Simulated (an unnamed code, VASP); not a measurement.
**CdS in two plane-wave programs**

One calculation is typed for both programs; each brings its own data sets and cutoff. How far apart do they land? The cell is generated by rule, not measured, and may not be a known phase. The cell comes out of the VASP series on this material, whose earlier steps may have relaxed, scaled or displaced it; both programs get it as it stands.

Main program and level: unnamed code; plane waves, with VASP 6.6.1 beside it; single point at LDA.

## (1) Set-up

It takes space group Imm2 (No. 44, orthorhombic). The conventional cell has a = 4.027 Å, b = 4.122 Å, c = 5.826 Å, α = 90.00°, β = 90.00°, γ = 90.00°. Nearest to Cd lie 4 S at 2.50 to 2.51 Å. Nearest to S lie 4 Cd at 2.50 to 2.51 Å. Farther neighbours and most contacts between anions are not listed.

Coordinates:

```xyz
4
Lattice="4.1219 0.0000 0.0000 0.0000 5.8265 0.0000 0.0000 0.0000 4.0269" Properties=species:S:1:pos:R:3 pbc="T T T"
Cd    0.0000    0.0153    0.0000
Cd    2.0609    2.9285    2.0135
S     2.0609    1.4413    0.0000
S     0.0000    4.3546    2.0135
```

## (2) VASP: single point, LDA

A single point gives forces, pressure and levels at one fixed geometry, so differences don't come from the geometry; what else differs is listed under the comparison.

Lines of VASP's logs that name or quote its potential files are left out.

INCAR reads:

```
SYSTEM = CdS
PREC = Accurate
ENCUT = 420
EDIFF = 1E-06
NELM = 100
ISMEAR = 0
SIGMA = 0.02
LREAL = .FALSE.
ALGO = Normal
GGA = CA
NBANDS = 23
LWAVE = .FALSE.
LCHARG = .FALSE.
KPAR = 8
```

POSCAR reads:

```
CdS
1.0
    4.1218720450      0.0000000000      0.0000000000
    0.0000000000      5.8264994860      0.0000000000
    0.0000000000      0.0000000000      4.0269467160
Cd S
2 2
Direct
    0.0000000000      0.0026241596      0.0000000000
    0.5000000000      0.5026241596      0.5000000000
    0.5000000000      0.2473758404      0.0000000000
    0.0000000000      0.7473758404      0.5000000000
```

KPOINTS reads:

```
Automatic mesh
0
Gamma
7 5 7
0 0 0
```

KPOINTS_OPT reads:

```
Line mode
6
Line-mode
Reciprocal
  0.00000000   0.65000000   0.00000000
  0.00000000   1.00000000   0.00000000

  0.32500000   0.00000000   0.32500000
  0.50000000   0.00000000   0.50000000

  0.00000000   0.50000000   0.50000000
  0.50000000   0.50000000   0.00000000
```

The projector-augmented-wave data sets are Cd and S (LDA family, release 64).

The run is started by

```sh
> mpirun -np 8 vasp_std
```

Numbers of over 12 decimals in the logs are rounded to 6 here.

Log:

```text
[banner, memory and clock lines left out]
running    8 mpi-ranks, on    1 nodes
 distrk:  each k-point on    1 cores,    8 groups
 distr:  one band on    1 cores,    1 groups

 POSCAR found type information on POSCAR CdS
 POSCAR found :  2 types and       4 ions
|                                                                             |
|           W    W    AA    RRRRR   N    N  II  N    N   GGGG   !!!           |
|           W    W   A  A   R    R  NN   N  II  NN   N  G    G  !!!           |
|           W    W  A    A  R    R  N N  N  II  N N  N  G       !!!           |
|           W WW W  AAAAAA  RRRRR   N  N N  II  N  N N  G  GGG   !            |
|           WW  WW  A    A  R   R   N   NN  II  N   NN  G    G                |
|           W    W  A    A  R    R  N    N  II  N    N   GGGG   !!!           |
|                                                                             |
|     For optimal performance we recommend to set                             |
|       NCORE = 2 up to number-of-cores-per-socket                            |
|     NCORE specifies how many cores store one orbital (NPAR=cpu/NCORE).      |
|     This setting can greatly improve the performance of VASP for DFT.       |
|     The default, NCORE=1 might be grossly inefficient on modern             |
|     multi-core architectures or massively parallel machines. Do your        |
|     Unfortunately you need to use the default for GW and RPA                |
|     calculations (for HF NCORE is supported but not extensively tested      |
|     yet).                                                                   |
|                                                                             |

 LDA part: xc-table for (Slater(with rela. corr.)+CA(PZ))
 , standard interpolation
 POSCAR, INCAR and KPOINTS ok, starting setup
 FFT: planning ... GRIDC
 FFT: planning ... GRID_SOFT
 FFT: planning ... GRID
 WAVECAR not read
 entering main loop
       N       E                     dE             d eps       ncg     rms          rms(c)
DAV:   1     0.224865028342E+03    0.22487E+03   -0.16090E+04  2216   0.122E+03
DAV:   2    -0.415589362803E+01   -0.22902E+03   -0.22318E+03  2509   0.332E+02
DAV:   3    -0.157241882696E+02   -0.11568E+02   -0.11532E+02  2705   0.767E+01
DAV:   4    -0.158356997240E+02   -0.11151E+00   -0.11148E+00  2551   0.742E+00
DAV:   5    -0.158376649292E+02   -0.19652E-02   -0.19650E-02  2803   0.935E-01    0.121E+01
DAV:   6    -0.148548696025E+02    0.98280E+00   -0.22259E+00  2921   0.165E+01    0.930E+00
DAV:   7    -0.148211002229E+02    0.33769E-01   -0.73045E-01  2642   0.498E+00    0.387E+00
DAV:   8    -0.148083862991E+02    0.12714E-01   -0.12544E-01  2710   0.367E+00    0.528E-01
DAV:   9    -0.148060074461E+02    0.23789E-02   -0.23030E-02  2974   0.198E+00    0.142E-01
DAV:  10    -0.148057579271E+02    0.24952E-03   -0.12544E-03  2860   0.388E-01    0.757E-02
DAV:  11    -0.148057659951E+02   -0.80680E-05   -0.84894E-05  2712   0.618E-02    0.864E-02
DAV:  12    -0.148057796450E+02   -0.13650E-04   -0.89251E-05  2621   0.417E-02    0.150E-01
DAV:  13    -0.148059225504E+02   -0.14291E-03   -0.24955E-04  2530   0.698E-02    0.431E-01
DAV:  14    -0.148062276234E+02   -0.30507E-03   -0.26020E-04  2537   0.824E-02    0.710E-01
DAV:  15    -0.148057677222E+02    0.45990E-03   -0.16044E-03  2306   0.206E-01    0.327E-02
DAV:  16    -0.148057723433E+02   -0.46211E-05   -0.34747E-05  2684   0.328E-02    0.534E-02
DAV:  17    -0.148057695101E+02    0.28332E-05   -0.32177E-06  2411   0.973E-03    0.273E-02
DAV:  18    -0.148057689051E+02    0.60501E-06   -0.51647E-06  2502   0.104E-02
   1 F= -.14805769E+02 E0= -.14805769E+02  d E =-.479892E-24
 Start KPOINTS_OPT (optional k-point list driver)
k-point batch [1-18\18]
       N       E                     dE             ncg
DAV:   1     0.331223155744E+04   -0.10676E+05      828
DAV:   2    -0.774601317178E+03   -0.40868E+04      940
DAV:   3    -0.974111126029E+03   -0.19951E+03      954
DAV:   4    -0.975912629728E+03   -0.18015E+01      989
DAV:   5    -0.975942981309E+03   -0.30352E-01     1039
DAV:   6    -0.975943738700E+03   -0.75739E-03     1025
DAV:   7    -0.975943761547E+03   -0.22848E-04      997
DAV:   8    -0.975943762192E+03   -0.64438E-06      762
```

Hardware: 8 MPI ranks of AMD EPYC 7R43 (Zen 3), shared host.

From OUTCAR (step 2):

```text
ion  position               nearest neighbor table
   1  0.000  0.003  0.000-   4 2.50   4 2.50   3 2.51   3 2.51
   2  0.500  0.503  0.500-   3 2.50   3 2.50   4 2.51   4 2.51
   3  0.500  0.247  0.000-   2 2.50   2 2.50   1 2.51   1 2.51
   4  0.000  0.747  0.500-   1 2.50   1 2.50   2 2.51   2 2.51

  LATTYP: Found a simple orthorhombic cell.
 ALAT       =     4.0269467160
 B/A-ratio  =     1.0235725317
 C/A-ratio  =     1.4468777207

 Subroutine GETGRP returns: Found  4 space group operations
 (whereof  4 operations were pure point group operations)

The static configuration has the point symmetry C_2v.

 Found     48 irreducible k-points:

   k-points           NKPTS =     48   k-points in BZ     NKDIM =     48   number of bands    NBANDS=     23

   dimension x,y,z NGX =    28 NGY =   40 NGZ =   28
   dimension x,y,z NGXF=    56 NGYF=   80 NGZF=   56

   ENCUT  =  420.0 eV  30.87 Ry    5.56 a.u.   6.89  9.74  6.73*2*pi/ulx,y,z

   NELECT =      36.0000    total number of electrons

 k-points in reciprocal lattice and weights: Automatic mesh
   0.00000000  0.00000000  0.00000000       0.004
   0.14285714  0.00000000  0.00000000       0.008
   0.28571429  0.00000000  0.00000000       0.008
   0.42857143  0.00000000  0.00000000       0.008
   0.00000000  0.20000000  0.00000000       0.008
   0.14285714  0.20000000  0.00000000       0.016
   0.28571429  0.20000000  0.00000000       0.016
   0.42857143  0.20000000  0.00000000       0.016
   0.00000000  0.40000000  0.00000000       0.008
[...]
0.28571429  0.40000000  0.42857143       0.033
   0.42857143  0.40000000  0.42857143       0.033

 average (electrostatic) potential at core
       1 -39.9470       2 -39.9470       3 -89.6752       4 -89.6752

 E-fermi :   1.5504

 k-point     1 :       0.0000    0.0000    0.0000
  band No.  band energies     occupation
    ...
     14      -0.7299      2.00000
     15      -0.5227      2.00000
     16       1.3213      2.00000
     17       1.3292      2.00000
     18       1.4147      2.00000
     19       2.2976      0.00000
     20       4.6113      0.00000
     21       5.6566      0.00000
     22       7.5667      0.00000
     23       7.7160      0.00000

 k-point     2 :       0.1429    0.0000    0.0000
  band No.  band energies     occupation
    ...
     14      -1.0910      2.00000
     15      -0.3976      2.00000
     16       0.3642      2.00000
     17       1.0652      2.00000
     18       1.3582      2.00000
     19       3.1717      0.00000
     20       5.1174      0.00000
     21       5.9483      0.00000
     22       7.3246      0.00000
     23       7.9831      0.00000

 k-point     3 :       0.2857    0.0000    0.0000
  band No.  band energies     occupation
    ...
     14      -1.4675      2.00000
     15      -0.8896      2.00000
     16      -0.0598      2.00000
     17       0.3615      2.00000
     18       1.1722      2.00000
     19       4.2734      0.00000
     20       5.6920      0.00000
     21       6.7696      0.00000
     22       7.1561      0.00000
     23       8.2057      0.00000

  Total       -0.7675128     -0.5305120      0.0026461      0.0000000      0.0000000      0.0000000
  in kB      -12.7150506     -8.7887612      0.0438371      0.0000000      0.0000000      0.0000000
  external PRESSURE =      -7.1533249 kB  Pullay stress =       0.0000000 kB

  energy-cutoff  :      420.00
  volume of cell :       96.71
      direct lattice vectors                 reciprocal lattice vectors
     4.121872045  0.000000000  0.000000000     0.242608210  0.000000000  0.000000000
     0.000000000  5.826499486  0.000000000     0.000000000  0.171629638  0.000000000
     0.000000000  0.000000000  4.026946716     0.000000000  0.000000000  0.248327100

 POSITION                                       TOTAL-FORCE (eV/Angst)
 -----------------------------------------------------------------------------------
      0.00000      0.01529      0.00000        -0.000000     -0.001690      0.000000
      2.06094      2.92854      2.01347         0.000000     -0.001690      0.000000
      2.06094      1.44134      0.00000        -0.000000      0.001690      0.000000
      0.00000      4.35458      2.01347        -0.000000      0.001690      0.000000
 -----------------------------------------------------------------------------------
    total drift:                                0.000000      0.001036      0.000001

  FREE ENERGIE OF THE ION-ELECTRON SYSTEM (eV)
  ---------------------------------------------------
  free  energy   TOTEN  =       -14.8057689051 eV

  energy  without entropy=      -14.8057689051  energy(sigma->0) =      -14.80576891

[... 3 further parts left out ...]
```

The run ends at a pressure of -0.72 GPa, with forces up to 0.0017 eV/Å.

## (3) the unnamed code: single point, LDA

The unnamed code runs on its default PAW (the set named soft_2) files.

The same cell, functional (in two slightly different forms), mesh and smearing now go to the unnamed code, which takes its cutoff from its data sets.

input.yaml reads:

```yaml
crystal:
  lattice:
    - [4.121872045, 0.0, 0.0]
    - [0.0, 5.826499486, 0.0]
    - [0.0, 0.0, 4.026946716]
  atoms:
    - { symbol: Cd, position: [0.0, 0.0026241596, 0.0] }
    - { symbol: Cd, position: [0.5, 0.5026241596, 0.5] }
    - { symbol: S, position: [0.5, 0.2473758404, 0.0] }
    - { symbol: S, position: [0.0, 0.7473758404, 0.5] }
hamiltonian:
  xc: lda
  pseudopotentials: { kind: paw }
kpoints:
  mp_grid: { grid: [7, 5, 7] }
scf:
  occupations: { method: gaussian, width: 0.02 }
  n_extra_bands: 5
output:
  forces: true
  stress: true
  eigenvalues: true
```

The run is started by

```sh
> dft run input.yaml --threads 8 --pin off --max-ram 18432MiB --backend cpu --events-out ev --progress --plain --runs-dir out
```

Log:

```text
scf.n_extra_bands = 5 over 26 filled bands (N_el = 52.0): the run solves 31 bands
Engine: dft, aarch64-unknown-linux-gnu
Pseudopotentials: kind: paw
Pseudopotential: Cd, paw, valence charge 20, recommended cutoff 420 eV (normal), Cd.paw
Pseudopotential: S, paw, valence charge 6, recommended cutoff 420 eV (normal), S.paw
Functional definition: SPW92
  exchange = slater_x
  correlation = pw_c
Crystal: 4 atoms, lattice volume = 96.711 Å³
Basis set: ecut = 420 eV, 1899 PW (Γ)
Bands: 31, of which v1, the nominal top of the filled ones, is band 26 counted from 1 (25 counted from 0)
Symmetry: 8 space group operations
Space group: Imm2 (ITA 44), of the structure as read, at distance tolerance 4.6e-5 Å
k-points: 48 of 245 (time reversal used)
Non-local potential: Cd, projectors of the file, l = 0: 3, l = 1: 2, l = 2: 2, l = 3: 1
Non-local potential: S, projectors of the file, l = 0: 2, l = 1: 2, l = 2: 2
PAW form: soft (Blöchl's): semilocal exchange-correlation on the pseudo side does not see the compensation charge
PAW frozen core: Cd, regenerated for the run's functional, and the local potential with it (the file was generated under x = pbe(κ = 0.804, μ = 0.219515), c = pbe(β = 0.066725))
PAW frozen core: S, regenerated for the run's functional, and the local potential with it (the file was generated under x = pbe(κ = 0.804, μ = 0.219515), c = pbe(β = 0.066725))
PAW one-centre angular grid: Cd, 590 points (default); XC on 64 Gauss nodes
PAW one-centre angular grid: S, 110 points (default); XC on 64 Gauss nodes
Initial density: superposition of atomic densities (neutral atoms: chi_scale 0, normalization atom), corrected by the library's trained network
Initial wavefunctions: pseudopotential atomic-orbital guess
Functional: x = slater, c = lda
SCF iter   1: F=—  HF=-17977.301791 eV  |F-HF|=—  |Δ(HF+E_count)|=         —  Δρ=8.41e-3  dr2=6.61e-2  ethr=1.77e-3  ⟨swp⟩=6.1  Hψ=6043  notcnv=0
preconditioner: auto → Resta (q_TF=auto, 2.460 Å⁻¹)  ε∞=5.1  [insulator: Δε(μ)=0.757 eV  Ē_g=11.219 eV  σ=0.020 eV  W_gap=1.00  n_scr=28 (ndim 8)  ℏωp=22.7 eV  f_vac=0.123  D(μ)=0.00/eV (n_scr^D=0)  ε∞_Penn≈5.1]
SCF iter   2: F=—  HF=-17977.284241 eV  |F-HF|=—  |Δ(HF+E_count)|=   1.75e-2  Δρ=3.48e-3  dr2=1.25e-2  ethr=1.27e-4  ⟨swp⟩=3.0  Hψ=2971  notcnv=0  defer=48
SCF iter   3: F=—  HF=-17977.280548 eV  |F-HF|=—  |Δ(HF+E_count)|=   3.69e-3  Δρ=9.64e-4  dr2=8.37e-4  ethr=2.41e-5  ⟨swp⟩=2.0  Hψ=1915  notcnv=0  defer=48
SCF iter   4: F=—  HF=-17977.280396 eV  |F-HF|=—  |Δ(HF+E_count)|=   1.52e-4  Δρ=2.73e-4  dr2=9.46e-5  ethr=1.61e-6  ⟨swp⟩=2.1  Hψ=2308  notcnv=0  defer=48
SCF iter   5: F=—  HF=-17977.280373 eV  |F-HF|=—  |Δ(HF+E_count)|=   2.23e-5  Δρ=7.72e-5  dr2=6.84e-6  ethr=1.82e-7  ⟨swp⟩=2.9  Hψ=2607  notcnv=0  defer=48
SCF iter   6: F=—  HF=-17977.280377 eV  |F-HF|=—  |Δ(HF+E_count)|=   3.42e-6  Δρ=1.19e-5  dr2=1.77e-7  ethr=1.32e-8  ⟨swp⟩=2.1  Hψ=1669  notcnv=0  defer=48
SCF iter   7: F=-17977.280377 eV  HF=-17977.280377 eV  |F-HF|=1.75e-9  |Δ(HF+E_count)|=   1.30e-7  Δρ=2.59e-6  dr2=6.05e-9  ethr=1.92e-10  ⟨swp⟩=8.1  Hψ=5548  notcnv=0
SCF 1 converged in 7 iterations: F = -17977.280377 eV  dr2 = 6.05e-9
  greatest PAW one-centre occupation: 1.000 electrons in one spin orbital (limit 2), on the Cd atom at site 1 (counted from 0), in its partial waves of l = 0
SCF converged after 7 iterations
Free energy (F): -17977.280377 eV
Harris-Foulkes:  -17977.280377 eV  (|F-HF|=1.75e-9)
Internal energy: -17977.280377 eV  (E = F + TS)
E sigma→0 (E₀):  -17977.280377 eV
Fermi energy:    7.484507 eV
--- Per-component energies (eV) ---
  E_band       = -1012.012907
  E_kinetic    = 1224.929030
  E_local      = -7958.452579  (includes V_loc(G=0)·N_el)
  E_nonlocal   = 140.828630
  E_hartree    = 3646.276141
  E_xc         = -543.464099
  E_vxc        = -618.163306  (∫ρ·V_xc dr)
  E_paw        = -9032.508058  (= ΣΔE_a)
  E_vpaw       = -1093.702650  (= ΣTr[D̂ρ^β])
  E_aug_tail   = 0.000026  (compensation charges beyond the density's cutoff)
  E_ewald      = -5456.729000
  E_core_change = 1.839533  (= ΣΔE_core)
  E_smearing   = -0.000000  (= −TS)
  E_closure    = 0.000000  (closes the sum)
  Σ components = -17977.280377   (vs F -17977.280377, Δ=0.00e0)
--- Forces (eV/Å), atoms counted from 1 ---
  atom   1  Cd     0.00000000    -0.00474976     0.00000000
  atom   2  Cd     0.00000000    -0.00474976     0.00000000
  atom   3  S      0.00000000     0.00474949     0.00000000
  atom   4  S      0.00000000     0.00474949     0.00000000
  max |Σ_I F_I| component: 5.40e-7 eV/Å
--- Stress (GPa, compression-positive) ---
       -1.492850      -0.000000       0.000000
       -0.000000      -1.104698      -0.000000
        0.000000      -0.000000      -0.209772
  P = ⅓ Tr σ = -0.9358 GPa (-9.358 kbar)
--- Band table (eV; the first three rows and the last of 48) ---
  k-point 0: bands = [... 22 lower, 5.1248, 6.9650, 6.9719, 7.0571, 7.9119, 10.2601, 11.2844, 13.1861, ... 1 higher]
  k-point 1: bands = [... 22 lower, 5.0522, 6.0871, 6.7430, 6.9055, 8.7585, 10.5518, 11.8064, 13.0868, ... 1 higher]
  k-point 2: bands = [... 22 lower, 4.8283, 5.4112, 6.0838, 6.7102, 9.7983, 10.9946, 12.6577, 12.7222, ... 1 higher]
  k-point 47: bands = [... 22 lower, 4.3420, 4.5161, 5.0075, 5.1060, 11.5924, 11.9284, 12.1127, 12.3985, ... 1 higher]
```

The job ended after 3.3 s (8 threads of Arm Neoverse N1, shared host; peak memory 0.44 GiB).

The column dr2 measures how far the density is from self-consistency, as an energy; F and HF (Harris–Foulkes) agree once it is small.

The run ends at a pressure of -0.94 GPa, with forces up to 0.0047 eV/Å.

## (4) Comparison

Known differences besides the PAW data sets themselves: the two LDA forms differ slightly; the data sets hold 52 valence electrons in the unnamed code (default PAW (the set named soft_2) files) and 36 in VASP; the unnamed code makes its cores anew for this functional, VASP keeps those of its LDA data sets. Total energies have different zeros and are not compared.

Compared:

```
              quantity  unnamed  VASP  difference
        pressure (GPa)   -0.94  -0.72       -0.22
gap on the k mesh (eV)   0.855  0.883      -0.028
```

At this near-relaxed geometry the largest component of a force difference is 3 meV/Å.

## (5) Outcome

| Property | Result |
| --- | --- |
| difference in gap on the k mesh (single point, LDA) | -0.028 eV |

The difference in gap on the k mesh is -0.028 eV (single point, LDA), within the 0.08 eV picked in this series as the mark of a large difference. Differences of this kind measure data sets and numerical settings, not the functional's error against experiment.

[Lines on the potential files, build, host, timing and source positions are cut from VASP's logs without a mark.]

[Logs are printed without paths, hosts, clocks, repeated set-up lines and the standing remarks that a program may print on its own settings, such as how far it seeks lower states.]

[Hosts, paths, dates, database ids (printed as entryN), source tags and the programs' standing remarks are cut or masked in the printed files.]
